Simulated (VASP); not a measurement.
All values below come from PBE GGA + U (Dudarev), VASP's PBE PAW potentials (set 64) (plane waves; VASP).

VASP input:

**POSCAR**
```
MoSi2
1
   -1.6420560000     1.6341610000     3.9842860000
    1.6420560000    -1.6341610000     3.9842860000
    1.6420560000     1.6341610000    -3.9842860000
Si Mo
2 1
Direct
  0.6650000000   0.6650000000   0.0000000000
  0.3350000000   0.3350000000   0.0000000000
 -0.0000000000   0.0089420000   0.0089420000
```

### KPOINTS
```
Automatic mesh
0
Gamma
12 12 12
0 0 0
```

### INCAR
```
LDAUL = -1 2
ALGO = Normal
EDIFF = 1E-6
LMAXMIX = 4
SIGMA = 0.1   ! width (eV)
LDAUTYPE = 2
LASPH = .True.   ! aspherical one-centre terms
LCHARG = .False.
ISMEAR = 1
LDAUU = 0 2.0
LDAUJ = 0 0
LWAVE = .False.
LORBIT = 10
LDAUPRINT = 1
LREAL = .False.   ! projection in real space or not
ENCUT = 400
NELM = 100   ! most electronic steps
GGA = PE
ISIF = 2
SYSTEM = MoSi2
LDAU = .True.
PREC = Accurate
```

POTCAR, in this order: Si Mo_sv (PBE.64 set). Program: vasp_std.

What VASP printed:

### OUTCAR
```
 ion  position               nearest neighbor table
   1  0.665  0.665  0.000-   2 2.63   3 2.65   3 2.65   3 2.67   3 2.68   3 2.68   2 2.68   2 2.68
                             2 2.68   2 2.68
   2  0.335  0.335  0.000-   1 2.63   3 2.65   3 2.65   3 2.67   3 2.68   3 2.68   1 2.68   1 2.68
                             1 2.68   1 2.68
   3  0.000  0.009  0.009-   1 2.65   1 2.65   2 2.65   2 2.65   2 2.67   1 2.67   2 2.68   2 2.68
                             1 2.68   1 2.68
  LATTYP: Found a body centered orthorhombic cell.
 ALAT       =     3.2683220000
 B/A-ratio  =     1.0048312253
 C/A-ratio  =     2.4381232938
 Subroutine PRICEL returns:
 Original cell was already a primitive cell.
 Subroutine GETGRP returns: Found  4 space group operations
The static configuration has the point symmetry C_2v.
The dynamic configuration has the point symmetry C_2v.
 Subroutine INISYM returns: Found  4 space group operations
 Subroutine IBZKPT returns following result:
 Found    280 irreducible k-points:

 Following reciprocal coordinates:
            Coordinates               Weight
  0.000000  0.000000  0.000000      1.000000
  0.083333 -0.000000  0.000000      4.000000
  0.166667  0.000000  0.000000      4.000000
...
```

File OSZICAR:
```
       N       E                     dE             d eps       ncg     rms          rms(c)
DAV:   1     0.969208538097E+02    0.96921E+02   -0.99524E+03  8632   0.113E+03
DAV:   2    -0.195779519211E+02   -0.11650E+03   -0.11497E+03 10500   0.293E+02
DAV:   3    -0.218515075441E+02   -0.22736E+01   -0.22389E+01 11278   0.369E+01
DAV:   4    -0.218625076046E+02   -0.11000E-01   -0.10992E-01  9695   0.299E+00
DAV:   5    -0.218626063624E+02   -0.98758E-04   -0.98752E-04 11425   0.254E-01    0.185E+01
DAV:   6    -0.209972260705E+02    0.86538E+00   -0.10099E+01  9758   0.207E+01    0.394E+00
DAV:   7    -0.208424180465E+02    0.15481E+00   -0.14136E+00  9424   0.774E+00    0.360E+00
DAV:   8    -0.208219371641E+02    0.20481E-01   -0.11747E-01 10269   0.264E+00    0.478E-01
DAV:   9    -0.208227194613E+02   -0.78230E-03   -0.31063E-03 10521   0.464E-01    0.273E-01
DAV:  10    -0.208231167792E+02   -0.39732E-03   -0.13548E-03 10437   0.326E-01    0.787E-02
DAV:  11    -0.208230965976E+02    0.20182E-04   -0.42465E-04  9856   0.159E-01    0.394E-02
DAV:  12    -0.208230910619E+02    0.55357E-05   -0.30372E-05  9912   0.407E-02    0.104E-02
DAV:  13    -0.208230903944E+02    0.66750E-06   -0.29008E-06  8894   0.104E-02
   1 F= -.20823090E+02 E0= -.20823055E+02  d E =-.107654E-03
```

### OUTCAR
```
------------------------ aborting loop because EDIFF is reached ----------------------------------------
  FORCE on cell =-STRESS in cart. coord.  units (eV):
  Direction    XX          YY          ZZ          XY          YZ          ZX
  --------------------------------------------------------------------------------------
  Total       -2.3768970     -2.0321321     -2.0499397      0.0000000      0.0000000      0.0000000
  in kB      -89.0487116    -76.1323474    -76.7994937      0.0000000      0.0000000      0.0000000
  external PRESSURE =     -80.6601843 kB  Pullay stress =       0.0000000 kB
  volume of cell :       42.77
      direct lattice vectors                 reciprocal lattice vectors
    -1.642056000  1.634161000  3.984286000     0.000000000  0.305967405  0.125492999
     1.642056000 -1.634161000  3.984286000     0.304496314  0.000000000  0.125492999
     1.642056000  1.634161000 -3.984286000     0.304496314  0.305967405  0.000000000
 POSITION                                       TOTAL-FORCE (eV/Angst)
 -----------------------------------------------------------------------------------
      0.00000      0.00000      5.29910         0.107942      0.000000     -0.186873
      0.00000      0.00000      2.66947         0.107942     -0.000000      0.186873
      0.02937      0.00000      0.00000        -0.215883      0.000000      0.000000
 -----------------------------------------------------------------------------------
    total drift:                                0.000035      0.000000      0.000000
  FREE ENERGIE OF THE ION-ELECTRON SYSTEM (eV)
  ---------------------------------------------------
  free  energy   TOTEN  =       -20.8230903944 eV

  energy  without entropy=      -20.8229827403  energy(sigma->0) =      -20.82305451

 total charge

# of ion       s       p       d       tot
------------------------------------------
    1        0.743   0.840   0.000   1.583
    2        0.743   0.840   0.000   1.583
    3        2.272   6.187   4.049  12.508
--------------------------------------------------
tot          3.758   7.866   4.049  15.673
```
(Selected blocks of OUTCAR.)

The compound is MoSi2 in a deliberately distorted MoSi2 type structure (Imm2 in place of I4/mmm): the cell is strained to orthorhombic, and Mo is shifted off its symmetric site along x, which causes the forces along x. The cell was not relaxed at this level. The run is one of a series of settings (LDAU = .TRUE., LDAUJ = 0 0, LDAUL = -1 2, LDAUTYPE = 2, LDAUU = 0 2.0 against the base run), some of them coarse on purpose.
